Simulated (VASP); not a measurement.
# H13ClO6 in VASP: further runs

The runs below take H13ClO6 through single point, molecular dynamics, with PBE+D3(BJ).

Everything below comes from runs of VASP 6.6.1. Logs are shortened: lines on timing, memory, paths and dates and some standing lists are left out, and cuts for length are marked.

## 1. The cell of the first run

The cell holds an amorphous packing of atoms, 20 atoms: a = 5.696 Å, b = 5.696 Å, c = 5.696 Å, α = 90.00°, β = 90.00°, γ = 90.00°.

## 2. Single point, PBE+D3(BJ)

File INCAR:

```
SYSTEM = H13ClO6
ALGO = Normal
EDIFF = 1E-6
ENCUT = 520
GGA = PE
ISIF = 2
ISMEAR = -1
IVDW = 12
LASPH = .TRUE.
LCHARG = .TRUE.
LELF = .TRUE.
LREAL = Auto
LVHAR = .TRUE.
LWAVE = .FALSE.
NBANDS = 44
NELM = 100
PREC = Accurate
SIGMA = 0.02
```

File KPOINTS:

```
k-points
0
G
  1 1 1
  0 0 0
```

File POSCAR:

```
H13ClO6
1.0
    5.6959650000      0.0000000000      0.0000000000
    0.0000000000      5.6959650000      0.0000000000
    0.0000000000      0.0000000000      5.6959650000
O H Cl
6 13 1
Direct
    0.8303246245      0.9503569632      0.5221766637
    0.4105888993      0.5996876736      0.3655745778
    0.9392262768      0.7190177608      0.0406954748
    0.6935787000      0.2867117337      0.1824624976
    0.0241750081      0.3744580593      0.6421212209
    0.6097474265      0.5385391237      0.7274974478
    0.9723198791      1.0290442445      0.5955795023
    0.7098182661      0.9831872211      0.6445439886
    0.4070074167      0.7336421484      0.2722277963
    0.5043219191      0.4741602169      0.2659250891
    0.9001986494      0.7441232522      0.2052330027
    1.0725662816      0.8223189574     -0.0100246402
    0.6033569378      0.1867813443      0.0669596811
    0.7308506987      0.1714195926      0.3026352866
    0.0979289725      0.3816385810      0.8015674254
    0.1144143266      0.4665407881      0.5300067679
    0.5171380091      0.5843785908      0.5685779319
    0.7837477934      0.5110108647      0.6990738180
    0.6054988049      0.6754781674      0.8324664916
    0.4031450334      0.9675796814      0.9048159530
```

Potentials or basis: VASP PAW PBE potentials, release 64 (O, H, Cl).

Command:

```
$ cat potpaw_PBE.64/O/POTCAR potpaw_PBE.64/H/POTCAR potpaw_PBE.64/Cl/POTCAR > POTCAR
$ mpirun -np 1 vasp_gam > vasp.out
```

OUTCAR:

```text
SYSTEM = H13ClO6
   EDIFF = 1E-6
   ENCUT = 520
   GGA = PE
   ISIF = 2
   ISMEAR = -1
   IVDW = 12
   LASPH = .TRUE.
   LREAL = Auto
   NELM = 100
   PREC = Accurate
 IVDW          = 12

 ion  position               nearest neighbor table
   1  0.830  0.950  0.522-   8 1.00   7 1.01
   2  0.411  0.600  0.366-   9 0.93  10 1.06  17 1.31
   3  0.939  0.719  0.041-  11 0.97  12 1.00
   4  0.694  0.287  0.182-  14 0.97  13 1.01
   5  0.024  0.374  0.642-  16 0.97  15 1.00
   6  0.610  0.539  0.727-  19 0.98  18 1.02  17 1.08
   7  0.972  0.029  0.596-   1 1.01
   8  0.710  0.983  0.645-   1 1.00
   9  0.407  0.734  0.272-   2 0.93
  10  0.504  0.474  0.266-   2 1.06
  11  0.900  0.744  0.205-   3 0.97
  12  0.073  0.822  0.990-   3 1.00
  13  0.603  0.187  0.067-   4 1.01
  14  0.731  0.171  0.303-   4 0.97
  15  0.098  0.382  0.802-   5 1.00
  16  0.114  0.467  0.530-   5 0.97
  17  0.517  0.584  0.569-   6 1.08   2 1.31
  18  0.784  0.511  0.699-   6 1.02
  19  0.605  0.675  0.832-   6 0.98
  20  0.403  0.968  0.905-

  LATTYP: Found a simple cubic cell.
 ALAT       =     5.6959650000

  Lattice vectors:

 A1 = (   5.6959650000,   0.0000000000,   0.0000000000)
 A2 = (   0.0000000000,   5.6959650000,   0.0000000000)
 A3 = (   0.0000000000,   0.0000000000,   5.6959650000)

Analysis of symmetry for initial positions (statically):
=====================================================================
 Subroutine PRICEL returns:
 Original cell was already a primitive cell.

 Routine SETGRP: Setting up the symmetry group for a
 simple cubic supercell.

 Subroutine GETGRP returns: Found  1 space group operations
 (whereof  1 operations were pure point group operations)
 out of a pool of 48 trial point group operations.

The static configuration has the point symmetry C_1 .

Analysis of symmetry for dynamics (positions and initial velocities):
=====================================================================
 Subroutine PRICEL returns:
 Original cell was already a primitive cell.

 Routine SETGRP: Setting up the symmetry group for a
 simple cubic supercell.

 Subroutine GETGRP returns: Found  1 space group operations
 (whereof  1 operations were pure point group operations)
 out of a pool of 48 trial point group operations.

The dynamic configuration has the point symmetry C_1 .

 Subroutine INISYM returns: Found  1 space group operations
 (whereof  1 operations are pure point group operations),
 and found     1 'primitive' translations

----------------------------------------------------------------------------------------

                                     Primitive cell

  volume of cell :     184.8000

  direct lattice vectors                    reciprocal lattice vectors
     5.695965000  0.000000000  0.000000000     0.175562877  0.000000000  0.000000000
     0.000000000  5.695965000  0.000000000     0.000000000  0.175562877  0.000000000
     0.000000000  0.000000000  5.695965000     0.000000000  0.000000000  0.175562877

  length of vectors
     5.695965000  5.695965000  5.695965000     0.175562877  0.175562877  0.175562877

  position of ions in fractional coordinates (direct lattice)
     0.830324625  0.950356963  0.522176664
     0.410588899  0.599687674  0.365574578
     0.939226277  0.719017761  0.040695475
     0.693578700  0.286711734  0.182462498
     0.024175008  0.374458059  0.642121221
     0.609747427  0.538539124  0.727497448
[... 12 lines left out ...]
     0.605498805  0.675478167  0.832466492
     0.403145033  0.967579681  0.904815953

  ion indices of the primitive-cell ions
   primitive index   ion index
                 1           1
                 2           2
                 3           3
                 4           4
                 5           5
                 6           6
[... 12 lines left out ...]
                19          19
                20          20

----------------------------------------------------------------------------------------

 KPOINTS: k-points

Automatic generation of k-mesh.
 Grid dimensions read from file:
 generate k-points for:    1    1    1

 Generating k-lattice:

  Cartesian coordinates                     Fractional coordinates (reciprocal lattice)
     0.175562877  0.000000000  0.000000000     1.000000000  0.000000000  0.000000000
     0.000000000  0.175562877  0.000000000     0.000000000  1.000000000  0.000000000
     0.000000000  0.000000000  0.175562877     0.000000000  0.000000000  1.000000000

  Length of vectors
     0.175562877  0.175562877  0.175562877

  Shift w.r.t. Gamma in fractional coordinates (k-lattice)
     0.000000000  0.000000000  0.000000000

 Subroutine IBZKPT returns following result:
 ===========================================

 Found      1 irreducible k-points:

 Following reciprocal coordinates:
            Coordinates               Weight
  0.000000  0.000000  0.000000      1.000000
   k-points           NKPTS =      1   k-points in BZ     NKDIM =      1   number of bands    NBANDS=     44
   number of dos      NEDOS =    301   number of ions     NIONS =     20
   total plane-waves  NPLWV =  74088
   dimension x,y,z NGX =    42 NGY =   42 NGZ =   42
   dimension x,y,z NGXF=    84 NGYF=   84 NGZF=   84
   ions per type =               6  13   1
   NGX,Y,Z   is equivalent  to a cutoff of  12.26, 12.26, 12.26 a.u.
   NGXF,Y,Z  is equivalent  to a cutoff of  24.52, 24.52, 24.52 a.u.
 SYSTEM =  H13ClO6
   PREC   = accura    normal or accurate (medium, high low for compatibility)
   ISTART =      0    job   : 0-new  1-cont  2-samecut
   ICHARG =      2    charge: 1-file 2-atom 10-const
   ISPIN  =      1    spin polarized calculation?
   LNONCOLLINEAR =      F non collinear calculations
   LSORBIT =      F    spin-orbit coupling
   LASPH  =      T    aspherical Exc in radial PAW
   ENCUT  =  520.0 eV  38.22 Ry    6.18 a.u.  10.59 10.59 10.59*2*pi/ulx,y,z
   NELM   =    100;   NELMIN=  2; NELMDL= -5     # of ELM steps
   EDIFF  = 0.1E-05   stopping-criterion for ELM
   LREAL  =      T    real-space projection
   EDIFFG = 0.1E-04   stopping-criterion for IOM
   NSW    =      0    number of steps for IOM
   IBRION =     -1    ionic relax: 0-MD 1-quasi-New 2-CG
   NFREE  =      0    steps in history (QN), initial steepest desc. (CG)
   ISIF   =      2    stress and relaxation
   ISYM   =      2    0-nonsym 1-usesym 2-fastsym
   POTIM  = 0.5000    time-step for ionic-motion
   TEBEG  =    0.0;   TEEND  =   0.0 temperature during run
   PSTRESS=    0.0 pullay stress
   NELECT =      56.0000    total number of electrons
   NUPDOWN=      -1.0000    fix difference up-down
   EMIN   =  10.00;   EMAX   =-10.00  energy-range for DOS
   EFERMI =   0.00;   METHOD = LEGACY
   ISMEAR =    -1;   SIGMA  =   0.02  broadening in eV -4-tet -1-fermi 0-gaus
   EFERMI_NEDOS =   21; number of points for ismear=-14 and -15
   IALGO  =     38    algorithm
   IMIX   =      4    mixing-type and parameters
     AMIX     =   0.40;   BMIX     =  1.00
     AMIX_MAG =   1.60;   BMIX_MAG =  1.00
  volume/ion in A,a.u.               =       9.24        62.35
  Fermi-wavevector in a.u.,A,eV,Ry     =   1.099605  2.077953 16.451240  1.209132
  Thomas-Fermi vector in A             =   2.236003
   LORBIT       =      0    0 simple, 1 ext, 2 COOP (PROOUT), +10 PAW based schemes
   GGA     = PE    functional components
   LHFCALC =     F    Hartree Fock is set to
   AEXX    =    0.0000 exact exchange contribution
   IVDW    =    12    specifies the selected vdW correction
   LEPSILON=     F    determine dielectric tensor
   LRPA    =     F    only Hartree local field effects (RPA)
 non-spin polarized calculation
  energy-cutoff  :      520.00
  volume of cell :      184.80
 maximum number of plane-waves:      2473
 NGX is ok and might be reduce to    42
   NGX = 21   NGY = 21   NGZ = 21

 number of electron      56.0000002 magnetization

 Free energy of the ion-electron system (eV)
  ---------------------------------------------------
  ext. energy  EPLUGINS =         0.00000000
  ---------------------------------------------------
  free energy    TOTEN  =       -93.89988270 eV

  energy without entropy =      -93.89988270  energy(sigma->0) =      -93.89988270

 E-fermi :  -1.9501     XC(G=0):  -7.5679

 val. band max:       -2.4408792644   @ k =   0.0000   0.0000   0.0000
 cond. band min:       2.3151994125   @ k =   0.0000   0.0000   0.0000
 fundamental gap:      4.7560786769
 Fermi energy:        -1.9500644139

 k-point     1 :       0.0000    0.0000    0.0000
  band No.  band energies     occupation
      1     -22.9870      2.00000
      2     -21.8515      2.00000
      3     -21.5957      2.00000
      4     -20.9944      2.00000
      5     -20.6481      2.00000
      6     -20.3425      2.00000
[... 32 lines left out ...]
     39       8.6912      0.00000
     40       9.2105      0.00000
 [bands above 40 left out]

------------------------ aborting loop because EDIFF is reached ----------------------------------------

 Edisp (eV)   -0.93457

 E8    (eV) :    -0.2095

  FORCE on cell =-STRESS in cart. coord.  units (eV):
  Direction    XX          YY          ZZ          XY          YZ          ZX
  --------------------------------------------------------------------------------------
  -------------------------------------------------------------------------------------
  Total      -0.48447     3.51220     0.95301     0.52397    -1.24858     1.25808
  in kB      -4.20024    30.45008     8.26241     4.54274   -10.82495    10.90730
  external pressure =       11.50 kB  Pullay stress =        0.00 kB

 VOLUME and BASIS-vectors are now :
 -----------------------------------------------------------------------------
  energy-cutoff  :      520.00
  volume of cell :      184.80
      direct lattice vectors                 reciprocal lattice vectors
     5.695965000  0.000000000  0.000000000     0.175562877  0.000000000  0.000000000
     0.000000000  5.695965000  0.000000000     0.000000000  0.175562877  0.000000000
     0.000000000  0.000000000  5.695965000     0.000000000  0.000000000  0.175562877

 POSITION                                       TOTAL-FORCE (eV/Angst)
 -----------------------------------------------------------------------------------
      4.72950      5.41320      2.97430         0.715704      0.670144      0.926972
      2.33870      3.41580      2.08230        -0.113424     -2.876839      0.322251
      5.34980      4.09550      0.23180         0.387429      0.052619     -0.573833
      3.95060      1.63310      1.03930        -0.745618      0.294209     -0.676225
      0.13770      2.13290      3.65750         0.055685     -0.093640      1.196623
      3.47310      3.06750      4.14380         0.448792     -0.374393      0.372091
[... 12 lines left out ...]
      3.44890      3.84750      4.74170        -0.232385      0.425711      0.421158
      2.29630      5.51130      5.15380        -0.357643      0.075282     -0.154875
 -----------------------------------------------------------------------------------
    total drift:                                0.005391      0.008778     -0.002690

  FREE ENERGIE OF THE ION-ELECTRON SYSTEM (eV)
  ---------------------------------------------------
  free  energy   TOTEN  =       -94.8344527875 eV

  energy  without entropy=      -94.8344527875  energy(sigma->0) =      -94.83445279
```

It took 25 s on 1 thread of Intel Xeon Platinum 8259CL at 2.50GHz (Skylake/Cascade Lake), shared host; peak memory 0.24 GiB.

Results:

- Free energy: -94.8345 eV
- Pressure: 1.2 GPa
- Largest force: 2.897 eV/Å
- Band gap on the k mesh: 4.76 eV
- Dispersion energy per atom: -0.047 eV

Forces in eV/Å, atoms in the order of the input:
```
O    0.716  0.670  0.927
O   -0.113 -2.877  0.322
O    0.387  0.053 -0.574
O   -0.746  0.294 -0.676
O    0.056 -0.094  1.197
O    0.449 -0.374  0.372
H   -1.062 -0.402 -0.836
H    0.126 -0.226 -0.349
H   -0.131  2.444 -1.515
H   -0.039  0.168  0.623
H    0.318  0.339 -0.064
H   -0.594 -0.337  0.744
H    0.246  0.394  0.232
H    0.418 -0.440  0.750
H   -0.223  0.192 -1.137
H    0.590  0.111  0.023
H    0.256  0.114 -0.132
H   -0.062 -0.529 -0.173
H   -0.232  0.426  0.421
Cl  -0.358  0.075 -0.155
```

Levels at points of the mesh, in eV from the valence-band top:
| k point | band 26 | band 27 | band 28 | band 29 | band 30 | band 31 |
| --- | --- | --- | --- | --- | --- | --- |
| (0.00, 0.00, 0.00) | -0.33 | -0.16 | 0.00 | 4.76 | 7.74 | 8.27 |

Caveat: the k points lie up to 1.10 Å⁻¹ apart.

(Continued in part 2 of 2.)
